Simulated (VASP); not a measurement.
# TaMoSeS3 (an interface model) in VASP: a series of runs, part 2 of 2

VASP 6.6.1. The steps go on from the part before.

## Step 3: Relaxation of the atoms, PBEsol+D4

INCAR

```
PREC = Accurate
ENCUT = 520
EDIFF = 1E-7
ISMEAR = 0
SIGMA = 0.04
LREAL = False
LASPH = True
NELM = 100
ALGO = Fast
ISIF = 2
LWAVE = False
LCHARG = False
LDIPOL = True
IDIPOL = 3
DIPOL = 0.5 0.5 0.499
GGA = PS
IVDW = 13
IBRION = 2
NSW = 90
EDIFFG = -0.006
```

KPOINTS

```
Automatic mesh
0
Gamma
  12 12 1
```

POSCAR

```
TaMoSeS3
1.0
    3.2356011554      0.0000000000      0.0000000000
   -1.6178005777      2.8021127575      0.0000000000
    0.0000000000      0.0000000000     24.5200000000
S Ta Mo Se
3 1 1 1
Selective dynamics
Direct
    0.6666670000      0.3333330000      0.3058727569  F F T
    0.6666670000      0.3333330000      0.4331158238  T T T
    0.0000000000      0.0000000000      0.5636215334  F F T
    0.3333330000      0.6666670000      0.3694942904  T T T
    0.3333330000      0.6666670000      0.6260195759  T T T
    0.0000000000      0.0000000000      0.6941272431  T T T
```

Potentials or basis: VASP PAW PBE potentials, release 64 (S, Ta_pv, Mo_sv, Se).

Launch:

```console
cat potpaw_PBE.64/S/POTCAR potpaw_PBE.64/Ta_pv/POTCAR potpaw_PBE.64/Mo_sv/POTCAR potpaw_PBE.64/Se/POTCAR > POTCAR
mpirun -np 1 vasp_std > vasp.out
```

OUTCAR:

```text
PREC = Accurate
   ENCUT = 520
   EDIFF = 1E-7
   ISMEAR = 0
   LREAL = False
   LASPH = True
   NELM = 100
   ISIF = 2
   GGA = PS
   IVDW = 13
   IBRION = 2
   NSW = 90
   EDIFFG = -0.006

 ion  position               nearest neighbor table
   1  0.667  0.333  0.306-   4 2.43   4 2.43   4 2.43
   2  0.667  0.333  0.433-   4 2.43   4 2.43   4 2.43
   3  0.000  0.000  0.564-   5 2.41   5 2.41   5 2.41
   4  0.333  0.667  0.369-   2 2.43   1 2.43   2 2.43   1 2.43   2 2.43   1 2.43
   5  0.333  0.667  0.626-   3 2.41   3 2.41   3 2.41   6 2.51   6 2.51   6 2.51
   6  0.000  0.000  0.694-   5 2.51   5 2.51   5 2.51

  LATTYP: Found a hexagonal cell.
 ALAT       =     3.2356011554
 C/A-ratio  =     7.5781899011

  Lattice vectors:

 A1 = (   3.2356011554,   0.0000000000,   0.0000000000)
 A2 = (  -1.6178005777,   2.8021127575,   0.0000000000)
 A3 = (   0.0000000000,   0.0000000000,  24.5200000000)

Analysis of symmetry for initial positions (statically):
=====================================================================
 Subroutine PRICEL returns:
 Original cell was already a primitive cell.

 Routine SETGRP: Setting up the symmetry group for a
 hexagonal supercell.

 Subroutine GETGRP returns: Found  6 space group operations
 (whereof  6 operations were pure point group operations)
 out of a pool of 24 trial point group operations.

The static configuration has the point symmetry C_3v.

Analysis of symmetry for dynamics (positions and initial velocities):
=====================================================================
 Subroutine PRICEL returns:
 Original cell was already a primitive cell.

 Routine SETGRP: Setting up the symmetry group for a
 hexagonal supercell.

 Subroutine GETGRP returns: Found  6 space group operations
 (whereof  6 operations were pure point group operations)
 out of a pool of 24 trial point group operations.

The dynamic configuration has the point symmetry C_3v.

Analysis of constrained symmetry for selective dynamics:
[... 155 lines left out ...]
--------------------------------------- Ionic step        1  -------------------------------------------

 number of electron      49.0000008 magnetization

 Free energy of the ion-electron system (eV)
  ---------------------------------------------------
  ext. energy  EPLUGINS =         0.00000000
  ---------------------------------------------------
  free energy    TOTEN  =       -47.06504659 eV

  energy without entropy =      -47.06358068  energy(sigma->0) =      -47.06431364

------------------------ aborting loop because EDIFF is reached ----------------------------------------

  DFT-D4 for vdW energy calculation

  Edisp (eV):   -1.10184
[... 117 lines left out ...]
  FREE ENERGIE OF THE ION-ELECTRON SYSTEM (eV)
  ---------------------------------------------------
  free  energy   TOTEN  =       -48.1781000345 eV

  energy  without entropy=      -48.1763348110  energy(sigma->0) =      -48.17721742

[... ionic steps 4 to 43 ...]

--------------------------------------- Ionic step       44  -------------------------------------------

 number of electron      49.0000007 magnetization

------------------------ aborting loop because EDIFF is reached ----------------------------------------
[... 83 lines left out ...]
--------------------------------------- Ionic step       46  -------------------------------------------

 number of electron      49.0000007 magnetization

 dipolmoment           0.000000      0.000000     -0.055359 electrons x Angstroem

 Free energy of the ion-electron system (eV)
  ---------------------------------------------------
  ext. energy  EPLUGINS =         0.00000000
  ---------------------------------------------------
  free energy    TOTEN  =       -47.06885550 eV

  energy without entropy =      -47.06714911  energy(sigma->0) =      -47.06800231

 E-fermi :   0.2667     XC(G=0):  -5.8366

 val. band max:        0.2505860560   @ k =   0.2500  -0.0000   0.0000
 cond. band min:       0.3931560933   @ k =   0.3333   0.1667   0.0000
 fundamental gap:      0.1425700373
 Fermi energy:         0.2667070853

 k-point     1 :       0.0000    0.0000    0.0000
  band No.  band energies     occupation
      1     -60.8705      2.00000
      2     -35.0699      2.00000
      3     -34.8623      2.00000
      4     -34.8623      2.00000
      5     -33.9616      2.00000
      6     -33.7836      2.00000
[... 597 lines left out ...]
     28       3.0968      0.00000
     29       3.1685      0.00000

------------------------ aborting loop because EDIFF is reached ----------------------------------------

 vacuum level on the upper side and lower side of the slab       (xc-potential included)        -0.591         0.496

  DFT-D4 for vdW energy calculation

  Edisp (eV):   -1.15542

  FORCE on cell =-STRESS in cart. coord.  units (eV):
  Direction    XX          YY          ZZ          XY          YZ          ZX
  --------------------------------------------------------------------------------------
  -------------------------------------------------------------------------------------
  Total       0.07975     0.07975    -0.04695     0.00000     0.00000     0.00000
  in kB       0.57474     0.57474    -0.33838     0.00000     0.00000     0.00000
  external pressure =        0.27 kB  Pullay stress =        0.00 kB
[... 21 lines left out ...]
  FREE ENERGIE OF THE ION-ELECTRON SYSTEM (eV)
  ---------------------------------------------------
  free  energy   TOTEN  =       -48.2242790980 eV

  energy  without entropy=      -48.2225727026  energy(sigma->0) =      -48.22342590

 reached required accuracy - stopping structural energy minimisation

 vacuum level on the upper side and lower side of the slab         5.171         6.277
```

OSZICAR:

```text
N       E                     dE             d eps       ncg     rms          rms(c)
DAV:   1     0.410912560784E+03    0.41091E+03   -0.24738E+04  1310   0.143E+03
DAV:   2    -0.184598391226E+02   -0.42937E+03   -0.42169E+03  1443   0.337E+02
DAV:   3    -0.486492345367E+02   -0.30189E+02   -0.29492E+02  1349   0.849E+01
[... 533 lines left out ...]
RMM:   3    -0.470688554817E+02   -0.37829E-04   -0.42719E-04  1187   0.127E-01    0.270E-02
RMM:   4    -0.470688580352E+02   -0.25535E-05   -0.59727E-05  1371   0.492E-02    0.210E-02
RMM:   5    -0.470688553813E+02    0.26539E-05   -0.20186E-05  1188   0.237E-02    0.959E-03
RMM:   6    -0.470688557914E+02   -0.41013E-06   -0.51454E-06  1297   0.114E-02    0.555E-03
RMM:   7    -0.470688555732E+02    0.21822E-06   -0.73139E-07   989   0.539E-03    0.289E-03
RMM:   8    -0.470688555028E+02    0.70447E-07   -0.25503E-07   688   0.304E-03
  46 F= -.48224279E+02 E0= -.48223426E+02  d E =-.106517E-03
```

CONTCAR:

```text
TaMoSeS3
   1.00000000000000
     3.2356011553999999    0.0000000000000000    0.0000000000000000
    -1.6178005777000000    2.8021127575000002    0.0000000000000000
     0.0000000000000000    0.0000000000000000   24.5199999999999996
  S               Ta              Mo              Se
     3     1     1     1
Selective dynamics
Direct
     0.6666669999999968    0.3333330000000032    0.3154131305217848   F   F   T
     0.6666669999999968    0.3333330000000032    0.4440736526652428   T   T   T
     0.0000000000000000    0.0000000000000000    0.5537482469889954   F   F   T
     0.3333330000000032    0.6666669999999968    0.3800335800563951   T   T   T
     0.3333330000000032    0.6666669999999968    0.6150658909692938   T   T   T
     0.0000000000000000    0.0000000000000000    0.6839167222982935   T   T   T

  0.00000000E+00  0.00000000E+00  0.00000000E+00
  0.00000000E+00  0.00000000E+00  0.00000000E+00
  0.00000000E+00  0.00000000E+00  0.00000000E+00
  0.00000000E+00  0.00000000E+00  0.00000000E+00
  0.00000000E+00  0.00000000E+00  0.00000000E+00
  0.00000000E+00  0.00000000E+00  0.00000000E+00
```

Run time: 46 min. Hardware: 1 thread of Intel Xeon Platinum 8488C (Sapphire Rapids), shared host; peak memory 0.49 GiB.

What came out:

* Free energy: -48.2243 eV
* Energy gained by relaxing: 9.6 meV/atom
* Ionic steps: 46
* Band gap on the k mesh: none (metal or under the smearing width)
* Dispersion energy per atom: -0.193 eV

Step by step:
| step | energy change (eV) | largest force (eV/Å) | pressure (GPa) |
| --- | --- | --- | --- |
| 1 | 0.0000 | 0.5888 | 0.25 |
| 3 | -0.0112 | 0.2086 | -0.04 |
| 5 | -0.0135 | 0.0711 | -0.27 |
| 7 | -0.0158 | 0.0830 | -0.26 |
| 9 | -0.0245 | 0.2891 | -0.22 |
| 11 | -0.0272 | 1.1066 | 0.04 |
| 13 | -0.0333 | 0.7292 | -0.10 |
| 15 | -0.0343 | 0.7194 | -0.10 |
| 17 | -0.0380 | 0.6771 | -0.08 |
| 19 | -0.0493 | 0.5088 | -0.01 |
| 21 | -0.0532 | 0.3637 | 0.06 |
| 23 | -0.0569 | 0.0657 | 0.01 |
| 25 | -0.0570 | 0.0502 | 0.01 |
| 27 | -0.0572 | 0.0426 | 0.00 |
| 29 | -0.0572 | 0.0121 | 0.00 |
| 31 | -0.0572 | 0.0082 | 0.00 |
| 33 | -0.0572 | 0.0070 | 0.00 |
| 35 | -0.0573 | 0.0143 | 0.01 |
| 37 | -0.0573 | 0.0132 | 0.01 |
| 39 | -0.0573 | 0.0374 | 0.02 |
| 41 | -0.0573 | 0.0228 | 0.02 |
| 43 | -0.0573 | 0.0192 | 0.02 |
| 45 | -0.0574 | 0.0094 | 0.03 |
| 46 | -0.0574 | 0.0054 | 0.03 |

Final structure:
```
CELL_PARAMETERS angstrom
3.23560 0.00000 0.00000
-1.61780 2.80211 0.00000
0.00000 0.00000 24.52000
ATOMIC_POSITIONS crystal
S 0.66667 0.33333 0.31541
S 0.66667 0.33333 0.44407
S 0.00000 0.00000 0.55375
Ta 0.33333 0.66667 0.38003
Mo 0.33333 0.66667 0.61507
Se 0.00000 0.00000 0.68392
```

Levels at points of the mesh, in eV from the Fermi level:
```tsv
k point	band 20	band 21	band 22	band 23	band 24	band 25	band 26	band 27	band 28	band 29
(0.00, 0.00, 0.00)	-1.70	-1.51	-1.03	-1.03	-0.12	1.27	2.39	2.39	2.78	2.78
(0.50, 0.00, 0.00)	-2.52	-1.64	-1.26	-0.97	-0.96	-0.25	1.67	2.13	3.20	3.81
```

Caveat: the PAW data sets were made with another functional, which shifts forces and pressure a little. Spin-orbit coupling is left out, which matters for the levels of Ta.
